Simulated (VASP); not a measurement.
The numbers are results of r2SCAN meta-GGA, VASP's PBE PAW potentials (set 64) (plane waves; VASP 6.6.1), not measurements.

VASP input:

INCAR:
```
SYSTEM = Mg3Sb2
PREC = Accurate
ENCUT = 520
EDIFF = 1E-6
NELM = 100
ALGO = Normal
LREAL = .FALSE.
LASPH = .TRUE.
ISMEAR = 0
SIGMA = 0.05
METAGGA = R2SCAN
LMIXTAU = .TRUE.
LMAXMIX = 4
LWAVE = .FALSE.
LCHARG = .FALSE.
IBRION = 2
ISIF = 3
NSW = 60
EDIFFG = -0.02
```

POSCAR:
```
Mg3Sb2
1.0
  2.2879578769  -3.9628594488   0.0000000000
  2.2879578769   3.9628594488   0.0000000000
  0.0000000000   0.0000000000   7.1396533510
Mg Sb
3 2
direct
  1.0000000000   0.0000000000   0.0000000000
  0.3333330000   0.6666670000   0.6338675359
  0.6666670000   0.3333330000   0.3661324641
  0.3333330000   0.6666670000   0.2244621898
  0.6666670000   0.3333330000   0.7755378102
```

### KPOINTS
```
Regular mesh
0
Gamma
5 5 3
```

POTCAR, in this order: Mg Sb (PBE.64 set). Program: vasp_std.

Output

OSZICAR:
```
       N       E                     dE             d eps       ncg     rms          rms(c)
DAV:   1    -0.378484641550E+01   -0.37848E+01   -0.54430E+03   288   0.105E+03
DAV:   2    -0.637386823772E+02   -0.59954E+02   -0.56136E+02   352   0.143E+02
DAV:   3    -0.678794394297E+02   -0.41408E+01   -0.38538E+01   380   0.385E+01
DAV:   4    -0.679562618871E+02   -0.76822E-01   -0.76760E-01   328   0.573E+00
DAV:   5    -0.679573996347E+02   -0.11377E-02   -0.11376E-02   368   0.864E-01    0.414E+00
DAV:   6    -0.667154340306E+02    0.12420E+01   -0.10320E+00   328   0.568E+00    0.301E+00
DAV:   7    -0.659124574732E+02    0.80298E+00   -0.43297E-01   320   0.490E+00    0.157E+00
DAV:   8    -0.662025027978E+02   -0.29005E+00   -0.72884E-01   308   0.580E+00    0.693E-01
DAV:   9    -0.661752514023E+02    0.27251E-01   -0.67867E-02   312   0.238E+00    0.426E-01
DAV:  10    -0.661707335619E+02    0.45178E-02   -0.29819E-02   324   0.110E+00    0.166E-01
DAV:  11    -0.662096006818E+02   -0.38867E-01   -0.57777E-02   296   0.237E+00    0.450E-02
DAV:  12    -0.662098744420E+02   -0.27376E-03   -0.15099E-03   348   0.279E-01    0.874E-02
DAV:  13    -0.662098281464E+02    0.46296E-04   -0.24395E-05   324   0.456E-02    0.873E-02
DAV:  14    -0.662098790665E+02   -0.50920E-04   -0.21813E-05   324   0.486E-02    0.979E-02
DAV:  15    -0.662100428704E+02   -0.16380E-03   -0.80591E-04   300   0.314E-01    0.288E-01
DAV:  16    -0.662100016829E+02    0.41188E-04   -0.14231E-04   296   0.107E-01    0.180E-01
DAV:  17    -0.662100994734E+02   -0.97791E-04   -0.51600E-05   300   0.754E-02    0.782E-02
DAV:  18    -0.662100964844E+02    0.29890E-05   -0.40716E-05   312   0.602E-02    0.193E-02
DAV:  19    -0.662100982920E+02   -0.18076E-05   -0.53198E-06   304   0.273E-02    0.792E-03
DAV:  20    -0.662100964269E+02    0.18651E-05   -0.12685E-06   208   0.152E-02    0.398E-03
DAV:  21    -0.662100958315E+02    0.59537E-06   -0.26238E-06   240   0.127E-02
   1 F= -.66210096E+02 E0= -.66210096E+02  d E =-.662101E+02
       N       E                     dE             d eps       ncg     rms          rms(c)
DAV:   1    -0.662180514206E+02   -0.79550E-02   -0.11745E-01   316   0.202E+00    0.175E-01
DAV:   2    -0.662168485716E+02    0.12028E-02   -0.45550E-03   332   0.465E-01    0.115E-01
DAV:   3    -0.662162527493E+02    0.59582E-03   -0.19962E-03   328   0.239E-01    0.213E-02
DAV:   4    -0.662162516310E+02    0.11182E-05   -0.10270E-04   308   0.910E-02    0.171E-02
DAV:   5    -0.662162192000E+02    0.32431E-04   -0.55637E-05   328   0.752E-02    0.567E-03
DAV:   6    -0.662162373705E+02   -0.18171E-04   -0.61323E-05   304   0.791E-02    0.265E-03
DAV:   7    -0.662162419070E+02   -0.45364E-05   -0.28281E-06   304   0.170E-02    0.210E-03
DAV:   8    -0.662162422131E+02   -0.30613E-06   -0.80737E-07   156   0.104E-02
   2 F= -.66216242E+02 E0= -.66216242E+02  d E =-.614638E-02
       N       E                     dE             d eps       ncg     rms          rms(c)
DAV:   1    -0.662194841195E+02   -0.32422E-02   -0.10426E-01   312   0.190E+00    0.165E-01
DAV:   2    -0.662183840458E+02    0.11001E-02   -0.40899E-03   332   0.438E-01    0.107E-01
DAV:   3    -0.662178501972E+02    0.53385E-03   -0.17638E-03   324   0.224E-01    0.200E-02
DAV:   4    -0.662178495462E+02    0.65097E-06   -0.88666E-05   312   0.835E-02    0.168E-02
DAV:   5    -0.662178174904E+02    0.32056E-04   -0.50506E-05   328   0.712E-02    0.439E-03
DAV:   6    -0.662178362156E+02   -0.18725E-04   -0.52981E-05   308   0.743E-02    0.237E-03
DAV:   7    -0.662178397006E+02   -0.34850E-05   -0.23241E-06   288   0.154E-02    0.185E-03
DAV:   8    -0.662178401714E+02   -0.47089E-06   -0.57182E-07   144   0.865E-03
   3 F= -.66217840E+02 E0= -.66217840E+02  d E =-.774434E-02
       N       E                     dE             d eps       ncg     rms          rms(c)
DAV:   1    -0.662199837003E+02   -0.21440E-02   -0.84618E-02   292   0.191E+00    0.936E-02
DAV:   2    -0.662199662463E+02    0.17454E-04   -0.42116E-03   336   0.421E-01    0.697E-02
DAV:   3    -0.662198726938E+02    0.93552E-04   -0.60937E-04   308   0.159E-01    0.237E-02
DAV:   4    -0.662198824811E+02   -0.97873E-05   -0.58792E-05   320   0.611E-02    0.770E-03
DAV:   5    -0.662198813608E+02    0.11203E-05   -0.15211E-05   344   0.301E-02    0.397E-03
DAV:   6    -0.662198847162E+02   -0.33554E-05   -0.10608E-05   308   0.331E-02    0.158E-03
DAV:   7    -0.662198860340E+02   -0.13178E-05   -0.21437E-06   216   0.181E-02    0.698E-04
DAV:   8    -0.662198868213E+02   -0.78731E-06   -0.27617E-07   148   0.504E-03
   4 F= -.66219887E+02 E0= -.66219887E+02  d E =-.204665E-02
       N       E                     dE             d eps       ncg     rms          rms(c)
DAV:   1    -0.662199137663E+02   -0.27732E-04   -0.10086E-03   308   0.208E-01    0.101E-02
DAV:   2    -0.662199151439E+02   -0.13776E-05   -0.50992E-05   320   0.462E-02    0.755E-03
DAV:   3    -0.662199147956E+02    0.34833E-06   -0.74119E-06   316   0.180E-02
   5 F= -.66219915E+02 E0= -.66219915E+02  d E =-.207462E-02
       N       E                     dE             d eps       ncg     rms          rms(c)
DAV:   1    -0.662203524907E+02   -0.43735E-03   -0.91952E-03   328   0.587E-01    0.394E-02
DAV:   2    -0.662202961753E+02    0.56315E-04   -0.46553E-04   336   0.151E-01    0.240E-02
DAV:   3    -0.662202620299E+02    0.34145E-04   -0.10510E-04   356   0.676E-02    0.562E-03
DAV:   4    -0.662202614371E+02    0.59281E-06   -0.19270E-05   312   0.341E-02    0.246E-03
DAV:   5    -0.662202623194E+02   -0.88225E-06   -0.42638E-06   332   0.171E-02
   6 F= -.66220262E+02 E0= -.66220262E+02  d E =-.347524E-03
```

File OUTCAR:
```
------------------------ aborting loop because EDIFF is reached ----------------------------------------
  FORCE on cell =-STRESS in cart. coord.  units (eV):
  Direction    XX          YY          ZZ          XY          YZ          ZX
  --------------------------------------------------------------------------------------
  Total        0.0268212      0.0268212     -0.0184947     -0.0000000      0.0000000      0.0000000
  in kB        0.3283518      0.3283519     -0.2264164     -0.0000000      0.0000000      0.0000000
  external PRESSURE =       0.1434291 kB  Pullay stress =       0.0000000 kB
  volume of cell :      130.87
      direct lattice vectors                 reciprocal lattice vectors
     2.283991880 -3.955990141  0.000000000     0.218914964 -0.126390608 -0.000000000
     2.283991880  3.955990141 -0.000000000     0.218914964  0.126390608  0.000000000
    -0.000000000 -0.000000000  7.242189515    -0.000000000  0.000000000  0.138079789
 POSITION                                       TOTAL-FORCE (eV/Angst)
 -----------------------------------------------------------------------------------
      4.56798     -0.00000      7.24219         0.000000      0.000000      0.000000
      2.28399      1.31867      4.58928         0.000000      0.000000     -0.005801
      2.28399     -1.31867      2.65291         0.000000     -0.000000      0.005801
      2.28399      1.31867      1.65418         0.000000     -0.000000      0.010245
      2.28399     -1.31867      5.58801        -0.000000      0.000000     -0.010245
 -----------------------------------------------------------------------------------
    total drift:                               -0.000000     -0.000000      0.000000
  FREE ENERGIE OF THE ION-ELECTRON SYSTEM (eV)
  ---------------------------------------------------
  free  energy   TOTEN  =       -66.2202623194 eV

  energy  without entropy=      -66.2202623194  energy(sigma->0) =      -66.22026232

 reached required accuracy - stopping structural energy minimisation
```
(Selected blocks of OUTCAR.)

### CONTCAR
```
Mg3Sb2
   1.00000000000000
     2.2839918803962513   -3.9559901405147055    0.0000000000000000
     2.2839918803962513    3.9559901405147055   -0.0000000000000000
    -0.0000000000000000   -0.0000000000000000    7.2421895145954540
  Mg              Sb
     3     2
Direct
     1.0000000000000000    1.0000000000000000    1.0000000000000000
     0.3333330000000032    0.6666669999999968    0.6336861693073758
     0.6666669999999968    0.3333330000000032    0.3663138306926242
     0.3333330000000032    0.6666669999999968    0.2284086681969168
     0.6666669999999968    0.3333330000000032    0.7715913318030831
```

**OUTCAR**
```
 val. band max:        4.3693130699   @ k =   0.0000   0.0000   0.0000

 cond. band min:       4.9248035534   @ k =   0.0000   0.4000   0.3333


 Fermi energy:         4.6103890370

 k-point     1 :       0.0000    0.0000    0.0000
  band No.  band energies     occupation
      1      -6.3256      2.00000
      2      -5.0143      2.00000
      3      -0.6781      2.00000
      4       3.2112      2.00000
      5       3.2112      2.00000
      6       3.9490      2.00000
      7       3.9490      2.00000
      8       4.3693      2.00000
      9       6.1352      0.00000
     10       6.1519      0.00000
     11       7.7777      0.00000
     12       7.7777      0.00000

 k-point     2 :       0.2000    0.0000    0.0000
  band No.  band energies     occupation
      1      -6.0412      2.00000
      2      -4.8551      2.00000
      3      -0.3235      2.00000
      4       1.4761      2.00000
      5       2.3813      2.00000
      6       2.6272      2.00000
      7       3.8291      2.00000
      8       3.9488      2.00000
      9       6.2303      0.00000
     10       7.2106      0.00000
     11       7.7214      0.00000
     12       8.0865      0.00000

 k-point     3 :       0.4000    0.0000    0.0000
  band No.  band energies     occupation
      1      -5.3635      2.00000
      2      -4.6756      2.00000
      3      -0.1880      2.00000
      4       0.6740      2.00000
      5       0.7643      2.00000
      6       2.0519      2.00000
      7       2.6164      2.00000
      8       3.4695      2.00000
      9       5.2703      0.00000
     10       6.8263      0.00000
     11       6.9748      0.00000
     12       7.5954      0.00000

 k-point     4 :       0.2000    0.2000    0.0000
  band No.  band energies     occupation
      1      -5.5453      2.00000
      2      -4.6751      2.00000
      3       0.3089      2.00000
      4       0.6528      2.00000
      5       0.7165      2.00000
      6       1.9797      2.00000
...
```

Unless said otherwise, spin-orbit coupling is left out, though it shifts the bands of the heavy elements here.

The compound is Mg3Sb2 in the a-la2o3 structure. This run relaxes it. Symmetry was kept, so distortions that lower it aren't found. The start is the result of an earlier pass.
